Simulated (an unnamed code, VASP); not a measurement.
# SnGe: VASP beside the unnamed code

Aim: how closely do two programs agree when they are given the same cell, functional and k mesh? The cell is taken from a series of runs on this material, whose earlier steps may have relaxed, scaled, displaced or heated it; both programs get it as it stands.

Calculated with the unnamed code; plane waves, with VASP 6.6.1 beside it; PBEsol.

## Step 1: The structure

The cell holds 2 atoms: 1 Ge and 1 Sn. Cell: a = 4.515 Å, b = 4.515 Å, c = 25.300 Å, α = 90.0°, β = 90.0°, γ = 120.0°. Vacuum lies along c.

Structure file:

```xyz
2
Lattice="4.5145 0.0000 0.0000 -2.2573 3.9097 0.0000 0.0000 0.0000 25.3000" Properties=species:S:1:pos:R:3
Ge    0.0000    2.6065   10.3284
Sn    2.2573    1.3032    9.6716
```

## Step 2: VASP: zone-centre phonons, PBEsol

Second derivatives magnify differences that forces hide, and they need a tight electronic threshold.

Lines of VASP's logs that name or quote its potential files are left out.

INCAR reads:

```
SYSTEM = SnGe
PREC = Accurate
ENCUT = 500
EDIFF = 1E-08
NELM = 120
ISMEAR = 0
SIGMA = 0.01
LREAL = .FALSE.
ALGO = Normal
GGA = PS
NBANDS = 20
LORBIT = 11
LWAVE = .FALSE.
LCHARG = .FALSE.
ISIF = 2
IBRION = 8
LASPH = .TRUE.
GGA_COMPAT = .FALSE.
NELMDL = -8
KPAR = 2
```

POSCAR reads:

```
SnGe
1.0
    4.5145205393      0.0000000000      0.0000000000
   -2.2572602697      3.9096894729      0.0000000000
    0.0000000000      0.0000000000     25.3000000000
Ge Sn
1 1
Direct
    0.3333333333      0.6666666667      0.4082366318
    0.6666666666      0.3333333334      0.3822772022
```

KPOINTS reads:

```
Automatic mesh
0
Gamma
9 9 1
0 0 0
```

The projector-augmented-wave data sets are Ge_d and Sn_d (PBE family, release 64).

Run with:

```sh
mpirun -np 2 vasp_std
```

Numbers of over 12 decimals in the logs are rounded to 6 here.

Output:

```text
[banner, memory and clock lines left out]
running    2 mpi-ranks, on    1 nodes
 distrk:  each k-point on    1 cores,    2 groups
 distr:  one band on    1 cores,    1 groups

 POSCAR found type information on POSCAR GeSn
 POSCAR found :  2 types and       2 ions
|                                                                             |
|               ----> ADVICE to this user running VASP <----                  |
|                                                                             |
|     You enforced a specific xc type in the INCAR file but a different       |
|     [... a line on the potential file left out ...]
|     I HOPE YOU KNOW WHAT YOU ARE DOING!                                     |
|                                                                             |

 LDA part: xc-table for (Slater+PW92), standard interpolation
 POSCAR, INCAR and KPOINTS ok, starting setup
 FFT: planning ... GRIDC
 FFT: planning ... GRID_SOFT
 FFT: planning ... GRID
 WAVECAR not read
 entering main loop
       N       E                     dE             d eps       ncg     rms          rms(c)
DAV:   1     0.161326467705E+03    0.16133E+03   -0.12949E+04   576   0.116E+03
DAV:   2     0.764374678822E+01   -0.15368E+03   -0.15112E+03   584   0.254E+02
DAV:   3    -0.765220505605E+01   -0.15296E+02   -0.15249E+02   680   0.103E+02
DAV:   4    -0.805938491636E+01   -0.40718E+00   -0.40667E+00   576   0.216E+01
DAV:   5    -0.807714378055E+01   -0.17759E-01   -0.17758E-01   632   0.381E+00
DAV:   6    -0.807802241013E+01   -0.87863E-03   -0.87863E-03   716   0.611E-01
DAV:   7    -0.807803764949E+01   -0.15239E-04   -0.15239E-04   648   0.854E-02
DAV:   8    -0.807803843023E+01   -0.78074E-06   -0.78062E-06   740   0.178E-02    0.263E+00
DAV:   9    -0.795030267377E+01    0.12774E+00   -0.20859E-01   572   0.328E+00    0.148E+00
DAV:  10    -0.790561218698E+01    0.44690E-01   -0.10521E-01   632   0.290E+00    0.288E-01
DAV:  11    -0.790397761333E+01    0.16346E-02   -0.17249E-02   556   0.136E+00    0.129E-01
DAV:  12    -0.790326270365E+01    0.71491E-03   -0.21410E-03   560   0.350E-01    0.530E-02
DAV:  13    -0.790297333469E+01    0.28937E-03   -0.28042E-04   656   0.101E-01    0.297E-02
DAV:  14    -0.790295808338E+01    0.15251E-04   -0.26225E-04   552   0.825E-02    0.177E-02
[...]
DAV:  20    -0.790374948679E+01   -0.43105E-04   -0.16320E-06   540   0.485E-03    0.548E-04
DAV:  21    -0.790376389257E+01   -0.14406E-04   -0.27851E-07   512   0.210E-03    0.325E-04
DAV:  22    -0.790377540828E+01   -0.11516E-04   -0.48362E-07   444   0.129E-03    0.125E-04
DAV:  23    -0.790377684686E+01   -0.14386E-05   -0.23939E-08   540   0.600E-04    0.969E-05
DAV:  24    -0.790377780866E+01   -0.96180E-06   -0.21721E-08   440   0.494E-04    0.271E-05
DAV:  25    -0.790377790220E+01   -0.93542E-07   -0.15746E-10   516   0.201E-04    0.139E-05
DAV:  26    -0.790377795212E+01   -0.49919E-07    0.24883E-10   408   0.117E-04    0.506E-06
DAV:  27    -0.790377796087E+01   -0.87512E-08    0.84069E-10   456   0.770E-05
   1 F= -.79037780E+01 E0= -.79037083E+01  d E =-.139306E-03
 Linear response reoptimize wavefunctions to high precision
DAV:   1    -0.790377796515E+01   -0.42746E-08    0.91855E-10   408   0.539E-05
DAV:   2    -0.790377796520E+01   -0.47294E-10    0.95066E-10   376   0.313E-05
 Linear response DOF=           4
 Linear response progress:
  Degree of freedom:   1/  4
       N       E                     dE             d eps       ncg     rms          rms(c)
RMM:   1    -0.188991143293E+00   -0.18899E+00    0.68943E+00  2252   0.409E+01
RMM:   2    -0.196508498968E+00   -0.75174E-02   -0.15585E-02  3001   0.931E-01    0.613E-02
RMM:   3    -0.196607918442E+00   -0.99419E-04   -0.19652E-03  3239   0.348E-01    0.350E-02
RMM:   4    -0.196576904432E+00    0.31014E-04   -0.27926E-04  3285   0.143E-01    0.715E-03
RMM:   5    -0.196594108556E+00   -0.17204E-04   -0.48323E-05  3364   0.588E-02    0.340E-03
RMM:   6    -0.196620449155E+00   -0.26341E-04   -0.89657E-06  3381   0.236E-02    0.761E-04
RMM:   7    -0.196622742354E+00   -0.22932E-05   -0.22943E-06  3338   0.107E-02    0.492E-04
RMM:   8    -0.196625262417E+00   -0.25201E-05   -0.69766E-07  3477   0.508E-03    0.137E-04
RMM:   9    -0.196624731881E+00    0.53054E-06   -0.34857E-07  3377   0.265E-03    0.158E-04
RMM:  10    -0.196626534914E+00   -0.18030E-05   -0.38606E-07  3484   0.126E-03    0.226E-05
RMM:  11    -0.196626258529E+00    0.27639E-06   -0.58861E-08  3608   0.687E-04    0.733E-05
RMM:  12    -0.196626530635E+00   -0.27211E-06   -0.74599E-08  3571   0.371E-04    0.525E-05
RMM:  13    -0.196626629777E+00   -0.99143E-07   -0.44989E-08  3623   0.219E-04    0.421E-05
RMM:  14    -0.196626916746E+00   -0.28697E-06   -0.12686E-07  3388   0.158E-04    0.998E-06
RMM:  15    -0.196626956717E+00   -0.39971E-07   -0.10539E-07  3581   0.101E-04    0.787E-06
RMM:  16    -0.196627000251E+00   -0.43535E-07   -0.51827E-08  3504   0.732E-05    0.307E-06
RMM:  17    -0.196627049439E+00   -0.49187E-07   -0.35500E-08  3488   0.582E-05    0.335E-06
RMM:  18    -0.196627022993E+00    0.26445E-07   -0.28835E-08  3443   0.451E-05    0.137E-06
RMM:  19    -0.196627023528E+00   -0.53422E-09   -0.22190E-08  3276   0.378E-05    0.180E-06
 first order change of Fermi-energy   0.11289E-03
 force on displaced ion       1 direction 1 :  -6.972  -0.034  -0.000
 Linear response progress:
  Degree of freedom:   2/  4
       N       E                     dE             d eps       ncg     rms          rms(c)
RMM:   1    -0.198747022162E+00   -0.19875E+00    0.81353E+00   654   0.448E+01
RMM:   2    -0.206723534480E+00   -0.79765E-02   -0.17855E-02   908   0.827E-01    0.404E-02
RMM:   3    -0.206844536466E+00   -0.12100E-03   -0.17969E-03   938   0.310E-01    0.214E-02
RMM:   4    -0.206818110344E+00    0.26426E-04   -0.18735E-04  1006   0.118E-01    0.963E-03
RMM:   5    -0.206810300122E+00    0.78102E-05   -0.34659E-05   980   0.528E-02    0.368E-03
RMM:   6    -0.206811727367E+00   -0.14272E-05   -0.61979E-06   971   0.247E-02    0.150E-03
RMM:   7    -0.206815922598E+00   -0.41952E-05   -0.10798E-06   996   0.102E-02    0.932E-04
RMM:   8    -0.206821559879E+00   -0.56373E-05   -0.34943E-07   964   0.470E-03    0.447E-04
RMM:   9    -0.206825859985E+00   -0.43001E-05   -0.22599E-07   920   0.264E-03    0.339E-04
RMM:  10    -0.206827192364E+00   -0.13324E-05   -0.17453E-07   909   0.166E-03    0.195E-04
RMM:  11    -0.206828687107E+00   -0.14947E-05   -0.13201E-07   936   0.114E-03    0.118E-04
RMM:  12    -0.206830156699E+00   -0.14696E-05   -0.53593E-08   973   0.588E-04    0.599E-05
RMM:  13    -0.206830327355E+00   -0.17066E-06   -0.31341E-08   879   0.393E-04    0.306E-05
RMM:  14    -0.206830325515E+00    0.18405E-08   -0.10421E-08  1033   0.226E-04    0.182E-05
 first order change of Fermi-energy  -0.30393E+00
 force on displaced ion       1 direction 3 :   0.000  -0.000  -2.922
 Linear response progress:
  Degree of freedom:   3/  4
       N       E                     dE             d eps       ncg     rms          rms(c)
RMM:   1    -0.214737528514E+00   -0.21474E+00    0.35204E-01  1903   0.838E+00
RMM:   2    -0.220492616800E+00   -0.57551E-02   -0.22647E-02  2962   0.120E+00    0.844E-02
RMM:   3    -0.220601610355E+00   -0.10899E-03   -0.33486E-03  3222   0.555E-01    0.314E-02
RMM:   4    -0.220562216950E+00    0.39393E-04   -0.79384E-04  3476   0.267E-01    0.173E-02
RMM:   5    -0.220550159896E+00    0.12057E-04   -0.25030E-04  3346   0.133E-01    0.808E-03
RMM:   6    -0.220563697500E+00   -0.13538E-04   -0.57748E-05  3604   0.709E-02    0.486E-03
RMM:   7    -0.220582198951E+00   -0.18501E-04   -0.15612E-05  3439   0.332E-02    0.135E-03
RMM:   8    -0.220583538100E+00   -0.13391E-05   -0.58976E-06  3620   0.168E-02    0.144E-03
RMM:   9    -0.220582861709E+00    0.67639E-06   -0.29539E-06  3602   0.881E-03    0.209E-03
RMM:  10    -0.220582511456E+00    0.35025E-06   -0.74205E-07  3362   0.437E-03    0.203E-03
RMM:  11    -0.220583499699E+00   -0.98824E-06   -0.72472E-07  3617   0.232E-03    0.182E-03
RMM:  12    -0.220584826798E+00   -0.13271E-05   -0.83327E-07  3448   0.124E-03    0.153E-03
RMM:  13    -0.220587018740E+00   -0.21919E-05   -0.35443E-07  3315   0.642E-04    0.109E-03
RMM:  14    -0.220588750205E+00   -0.17315E-05   -0.31598E-07  3366   0.355E-04    0.702E-04
RMM:  15    -0.220590124073E+00   -0.13739E-05   -0.18585E-07  3449   0.213E-04    0.397E-04
RMM:  16    -0.220591249092E+00   -0.11250E-05   -0.13136E-07  3459   0.140E-04    0.144E-04
RMM:  17    -0.220591680360E+00   -0.43127E-06   -0.79982E-08  3662   0.968E-05    0.472E-05
RMM:  18    -0.220591840130E+00   -0.15977E-06   -0.56378E-08  3379   0.703E-05    0.119E-05
RMM:  19    -0.220591894543E+00   -0.54413E-07   -0.36330E-08  3329   0.569E-05    0.122E-06
RMM:  20    -0.220591912863E+00   -0.18320E-07   -0.24743E-08  3183   0.505E-05    0.240E-06
RMM:  21    -0.220591906185E+00    0.66779E-08   -0.18073E-08  2992   0.472E-05    0.374E-07
 first order change of Fermi-energy  -0.28491E-03
 force on displaced ion       2 direction 1 :  -6.929  -0.031   0.000
 Linear response progress:
  Degree of freedom:   4/  4
       N       E                     dE             d eps       ncg     rms          rms(c)
RMM:   1    -0.227864392212E+00   -0.22786E+00    0.77013E-01   550   0.103E+01
RMM:   2    -0.235217856435E+00   -0.73535E-02   -0.21262E-02   912   0.925E-01    0.600E-02
RMM:   3    -0.235298154658E+00   -0.80298E-04   -0.22175E-03   977   0.368E-01    0.231E-02
RMM:   4    -0.235221832591E+00    0.76322E-04   -0.44765E-04   928   0.164E-01    0.164E-02
RMM:   5    -0.235220649295E+00    0.11833E-05   -0.85436E-05  1024   0.827E-02    0.112E-02
RMM:   6    -0.235201309542E+00    0.19340E-04   -0.25187E-05   889   0.462E-02    0.380E-03
RMM:   7    -0.235198072872E+00    0.32367E-05   -0.68901E-06  1019   0.213E-02    0.118E-03
RMM:   8    -0.235204088363E+00   -0.60155E-05   -0.14272E-06   924   0.106E-02    0.104E-03
RMM:   9    -0.235212713698E+00   -0.86253E-05   -0.55655E-07   875   0.574E-03    0.878E-04
RMM:  10    -0.235215653513E+00   -0.29398E-05   -0.20907E-07   970   0.298E-03    0.276E-04
RMM:  11    -0.235219763678E+00   -0.41102E-05   -0.17028E-07   924   0.168E-03    0.442E-04
RMM:  12    -0.235219746641E+00    0.17037E-07   -0.76940E-08   881   0.900E-04    0.947E-05
RMM:  13    -0.235220030691E+00   -0.28405E-06   -0.90660E-08   934   0.605E-04    0.638E-05
RMM:  14    -0.235220359447E+00   -0.32876E-06   -0.43344E-08   962   0.316E-04    0.333E-05
RMM:  15    -0.235220403037E+00   -0.43590E-07   -0.30691E-08   981   0.204E-04    0.356E-05
RMM:  16    -0.235220293198E+00    0.10984E-06   -0.18101E-08   962   0.131E-04    0.153E-05
RMM:  17    -0.235220397332E+00   -0.10413E-06   -0.15514E-08   930   0.103E-04    0.226E-05
RMM:  18    -0.235220406404E+00   -0.90716E-08   -0.19945E-08   985   0.838E-05    0.732E-06
 first order change of Fermi-energy   0.30291E+00
 force on displaced ion       2 direction 3 :  -0.000  -0.000  -2.971
 Linear response finished
```

OUTCAR, selected parts (step 2):

```text
ion  position               nearest neighbor table
   1  0.333  0.667  0.408-   2 2.69   2 2.69   2 2.69
   2  0.667  0.333  0.382-   1 2.69   1 2.69   1 2.69

  LATTYP: Found a hexagonal cell.
 ALAT       =     4.5145205393
 C/A-ratio  =     5.6041388625

 Subroutine GETGRP returns: Found  6 space group operations
 (whereof  6 operations were pure point group operations)

The static configuration has the point symmetry C_3v.

 Found     12 irreducible k-points:

   k-points           NKPTS =     12   k-points in BZ     NKDIM =     12   number of bands    NBANDS=     20

   dimension x,y,z NGX =    36 NGY =   36 NGZ =  192
   dimension x,y,z NGXF=    72 NGYF=   72 NGZF=  384

   ENCUT  =  500.0 eV  36.75 Ry    6.06 a.u.   8.23  8.23 46.13*2*pi/ulx,y,z

   NELECT =      28.0000    total number of electrons

 k-points in reciprocal lattice and weights: Automatic mesh
   0.00000000  0.00000000  0.00000000       0.012
   0.11111111  0.00000000  0.00000000       0.074
   0.22222222  0.00000000  0.00000000       0.074
   0.33333333  0.00000000  0.00000000       0.074
   0.44444444  0.00000000  0.00000000       0.074
   0.11111111  0.11111111  0.00000000       0.074
   0.22222222  0.11111111  0.00000000       0.148
   0.33333333  0.11111111  0.00000000       0.148
   0.44444444  0.11111111  0.00000000       0.074
   0.22222222  0.22222222  0.00000000       0.074
   0.33333333  0.22222222  0.00000000       0.148
   0.33333333  0.33333333  0.00000000       0.025

 average (electrostatic) potential at core
       1 -82.0294       2-109.9551

  Total       -2.2659041     -2.2659041     -0.0250184      0.0000000      0.0000000      0.0000000
  in kB       -8.1297594     -8.1297594     -0.0897627      0.0000000      0.0000000      0.0000000
  external PRESSURE =      -5.4497605 kB  Pullay stress =       0.0000000 kB

  energy-cutoff  :      500.00
  volume of cell :      446.55
      direct lattice vectors                 reciprocal lattice vectors
     4.514520539  0.000000000  0.000000000     0.221507465  0.127887395  0.000000000
    -2.257260270  3.909689473  0.000000000     0.000000000  0.255774789  0.000000000
     0.000000000  0.000000000 25.300000000     0.000000000  0.000000000  0.039525692

 POSITION                                       TOTAL-FORCE (eV/Angst)
 -----------------------------------------------------------------------------------
     -0.00000      2.60646     10.32839        -0.000000      0.000000      0.001831
      2.25726      1.30323      9.67161         0.000000     -0.000000     -0.001831
 -----------------------------------------------------------------------------------
    total drift:                                0.000000     -0.000001     -0.000853

 Eigenvectors and eigenvalues of the dynamical matrix
 ----------------------------------------------------

   1 f  =    6.142600 THz    38.595094 2PiTHz  204.895079 cm-1    25.403741 meV
             X         Y         Z           dx          dy          dz
     -0.000000  2.606460 10.328387     0.711680   -0.339791   -0.000000
      2.257260  1.303230  9.671613    -0.554862    0.264919    0.000000

   2 f  =    6.142600 THz    38.595094 2PiTHz  204.895079 cm-1    25.403741 meV
             X         Y         Z           dx          dy          dz
     -0.000000  2.606460 10.328387     0.339791    0.711680    0.000000
      2.257260  1.303230  9.671613    -0.264919   -0.554862   -0.000000

   3 f  =    3.994244 THz    25.096575 2PiTHz  133.233639 cm-1    16.518859 meV
             X         Y         Z           dx          dy          dz
     -0.000000  2.606460 10.328387    -0.000000   -0.000000    0.785212
      2.257260  1.303230  9.671613    -0.000000   -0.000000   -0.619227

   4 f/i=    0.009291 THz     0.058380 2PiTHz    0.309929 cm-1     0.038426 meV
             X         Y         Z           dx          dy          dz
     -0.000000  2.606460 10.328387    -0.609864    0.078229   -0.000000
      2.257260  1.303230  9.671613    -0.782227    0.100339   -0.000000

   5 f/i=    0.009291 THz     0.058380 2PiTHz    0.309929 cm-1     0.038426 meV
             X         Y         Z           dx          dy          dz
     -0.000000  2.606460 10.328387    -0.078229   -0.609864    0.000000
      2.257260  1.303230  9.671613    -0.100339   -0.782227    0.000000

   6 f/i=    0.016120 THz     0.101288 2PiTHz    0.537720 cm-1     0.066669 meV
             X         Y         Z           dx          dy          dz
     -0.000000  2.606460 10.328387    -0.000000   -0.000000   -0.619227
      2.257260  1.303230  9.671613    -0.000000   -0.000000   -0.785212

 ELASTIC MODULI CONTR FROM IONIC RELAXATION (kBar)
 Direction    XX          YY          ZZ          XY          YZ          ZX
 --------------------------------------------------------------------------------
 XX         -11.2808      8.3551     -2.7454      0.0000     -7.3203      0.0000
 YY           8.3551    -11.2808     -2.7454      0.0000      7.3203     -0.0000
 ZZ          -2.7454     -2.7454     -5.1522      0.0000      0.0000     -0.0000
 XY           0.0000      0.0000      0.0000     -9.8180     -0.0000    -11.5728
 YZ          -7.3203      7.3203      0.0000     -0.0000     -5.4580      0.0000
 ZX           0.0000     -0.0000     -0.0000    -11.5728      0.0000    -13.6412
 --------------------------------------------------------------------------------
```

(Continued in part 2 of 2.)

[Lines on the potential files, build, host, timing and source positions are cut from VASP's logs without a mark.]

[Logs are printed without paths, hosts, clocks, repeated set-up lines and the standing remarks that a program may print on its own settings, such as how far it seeks lower states.]

[Hosts, paths, dates, database ids (printed as entryN), source tags and the programs' standing remarks are cut or masked in the printed files.]

[VASP runs that did not converge can be left out without a line of their own.]
